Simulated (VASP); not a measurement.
All values below come from vdW-DF2, VASP's PBE PAW potentials (set 64) (plane waves; VASP).

Input for VASP

File KPOINTS:
```
Automatic mesh
0
Gamma
13 13 13
0 0 0
```

File POSCAR:
```
TaC
1
    0.0000000000     2.2300000000     2.2300000000
    2.2300000000     0.0000000000     2.2300000000
    2.2300000000     2.2300000000     0.0000000000
Ta C
1 1
Direct
  0.0000000000   0.0000000000   0.0000000000
  0.5000000000   0.5000000000   0.5000000000
```

INCAR:
```
SYSTEM = TaC
PREC = Accurate; ENCUT = 520; LREAL = .FALSE.
LASPH = .TRUE.
EDIFF = 1E-6; NELM = 100; ALGO = Normal
LMAXMIX = 6
ISMEAR = 1; SIGMA = 0.1
GGA = ML; LUSE_VDW = .TRUE.; AGGAC = 0.0
ZAB_VDW = -1.8867
IBRION = 2; NSW = 60; ISIF = 3
EDIFFG = -0.01
LWAVE = .FALSE.; LCHARG = .FALSE.
```

POTCAR, in this order: Ta_pv C (PBE.64 set). Program: vasp_std.

What VASP printed:

File OSZICAR:
```
       N       E                     dE             d eps       ncg     rms          rms(c)
DAV:   1     0.858621015641E+02    0.85862E+02   -0.83294E+03  1851   0.133E+03
DAV:   2    -0.175151414050E+02   -0.10338E+03   -0.99140E+02  2113   0.325E+02
DAV:   3    -0.208791678737E+02   -0.33640E+01   -0.33051E+01  2339   0.529E+01
DAV:   4    -0.209320725274E+02   -0.52905E-01   -0.52525E-01  2160   0.622E+00
DAV:   5    -0.209330802100E+02   -0.10077E-02   -0.10058E-02  2366   0.630E-01    0.249E+01
DAV:   6    -0.164233429159E+02    0.45097E+01   -0.24372E+01  2020   0.375E+01    0.871E+00
DAV:   7    -0.163716659456E+02    0.51677E-01   -0.51239E-01  2037   0.651E+00    0.589E+00
DAV:   8    -0.163662912791E+02    0.53747E-02   -0.71335E-02  2039   0.287E+00    0.690E-01
DAV:   9    -0.163640317749E+02    0.22595E-02   -0.16076E-02  2089   0.843E-01    0.261E-01
DAV:  10    -0.163641188434E+02   -0.87069E-04   -0.21603E-03  2147   0.426E-01    0.390E-02
DAV:  11    -0.163641163644E+02    0.24790E-05   -0.58578E-05  2176   0.856E-02    0.197E-02
DAV:  12    -0.163641174668E+02   -0.11023E-05   -0.35071E-05  2120   0.581E-02    0.712E-03
DAV:  13    -0.163641170676E+02    0.39917E-06   -0.10937E-06  1140   0.132E-02
   1 F= -.16364117E+02 E0= -.16363955E+02  d E =-.163641E+02
       N       E                     dE             d eps       ncg     rms          rms(c)
DAV:   1    -0.189097905689E+02   -0.25457E+01   -0.97491E+01  1860   0.142E+02    0.152E+01
DAV:   2    -0.166401513219E+02    0.22696E+01   -0.58281E+00  1950   0.259E+01    0.562E+00
DAV:   3    -0.161806917368E+02    0.45946E+00   -0.12962E+00  2161   0.841E+00    0.262E+00
DAV:   4    -0.160836158533E+02    0.97076E-01   -0.34122E-01  1968   0.677E+00    0.649E-01
DAV:   5    -0.160872193146E+02   -0.36035E-02   -0.25017E-02  2274   0.128E+00    0.385E-01
DAV:   6    -0.160870526047E+02    0.16671E-03   -0.68046E-03  2354   0.479E-01    0.879E-02
DAV:   7    -0.160871168219E+02   -0.64217E-04   -0.28639E-04  2182   0.145E-01    0.299E-02
DAV:   8    -0.160871160166E+02    0.80526E-06   -0.17822E-05  2161   0.367E-02    0.801E-03
DAV:   9    -0.160871169602E+02   -0.94360E-06   -0.27802E-06  1874   0.141E-02
   2 F= -.16087117E+02 E0= -.16087057E+02  d E =0.277000E+00
       N       E                     dE             d eps       ncg     rms          rms(c)
DAV:   1    -0.176576131814E+02   -0.15705E+01   -0.39317E+01  1866   0.810E+01    0.105E+01
DAV:   2    -0.167059423557E+02    0.95167E+00   -0.14859E+00  1875   0.158E+01    0.390E+00
DAV:   3    -0.164610617454E+02    0.24488E+00   -0.54060E-01  1959   0.852E+00    0.790E-01
DAV:   4    -0.164551009275E+02    0.59608E-02   -0.25872E-02  2249   0.185E+00    0.681E-01
DAV:   5    -0.164562285886E+02   -0.11277E-02   -0.26844E-03  2136   0.500E-01    0.571E-02
DAV:   6    -0.164562409905E+02   -0.12402E-04   -0.13238E-04  2180   0.119E-01    0.367E-02
DAV:   7    -0.164562361232E+02    0.48672E-05   -0.14681E-05  2258   0.355E-02    0.863E-03
DAV:   8    -0.164562361003E+02    0.22928E-07   -0.29997E-06  1845   0.119E-02
   3 F= -.16456236E+02 E0= -.16456087E+02  d E =-.921190E-01
       N       E                     dE             d eps       ncg     rms          rms(c)
DAV:   1    -0.164569345629E+02   -0.69844E-03   -0.17207E-02  1860   0.181E+00    0.229E-01
DAV:   2    -0.164565382851E+02    0.39628E-03   -0.64939E-04  1884   0.321E-01    0.835E-02
DAV:   3    -0.164564430457E+02    0.95239E-04   -0.19423E-04  1989   0.149E-01    0.157E-02
DAV:   4    -0.164564374579E+02    0.55878E-05   -0.19463E-05  2175   0.539E-02    0.129E-02
DAV:   5    -0.164564387115E+02   -0.12536E-05   -0.12386E-06  1423   0.118E-02    0.131E-03
DAV:   6    -0.164564387063E+02    0.52119E-08   -0.13756E-07   939   0.384E-03
   4 F= -.16456439E+02 E0= -.16456289E+02  d E =-.923216E-01
```

**OUTCAR**
```
------------------------ aborting loop because EDIFF is reached ----------------------------------------
  FORCE on cell =-STRESS in cart. coord.  units (eV):
  Direction    XX          YY          ZZ          XY          YZ          ZX
  --------------------------------------------------------------------------------------
  Total       -0.0110530     -0.0110530     -0.0110530     -0.0000000      0.0000000      0.0000000
  in kB       -0.7481842     -0.7481842     -0.7481842     -0.0000000      0.0000000      0.0000000
  external PRESSURE =      -0.7481842 kB  Pullay stress =       0.0000000 kB
  volume of cell :       23.67
      direct lattice vectors                 reciprocal lattice vectors
     0.000000000  2.278856252  2.278856252    -0.219408310  0.219408310  0.219408310
     2.278856252  0.000000000  2.278856252     0.219408310 -0.219408310  0.219408310
     2.278856252  2.278856252  0.000000000     0.219408310  0.219408310 -0.219408310
  FREE ENERGIE OF THE ION-ELECTRON SYSTEM (eV)
  ---------------------------------------------------
  free  energy   TOTEN  =       -16.4564387063 eV

  energy  without entropy=      -16.4559891106  energy(sigma->0) =      -16.45628884

 reached required accuracy - stopping structural energy minimisation
```
(Selected blocks of OUTCAR.)

### CONTCAR
```
TaC
   1.00000000000000
     0.0000000000000000    2.2788562520209799    2.2788562520209799
     2.2788562520209799    0.0000000000000000    2.2788562520209799
     2.2788562520209799    2.2788562520209799    0.0000000000000000
  Ta              C
     1     1
Direct
     0.0000000000000000    0.0000000000000000    0.0000000000000000
     0.5000000000000000    0.5000000000000000    0.5000000000000000
```

Energy and stress use the plane-wave basis of the starting cell.

The compound is TaC in the rock salt structure. This run relaxes it. Symmetry was kept, so distortions that lower it aren't found. The electron count is odd and the run is not spin-polarised, which forces a metal.
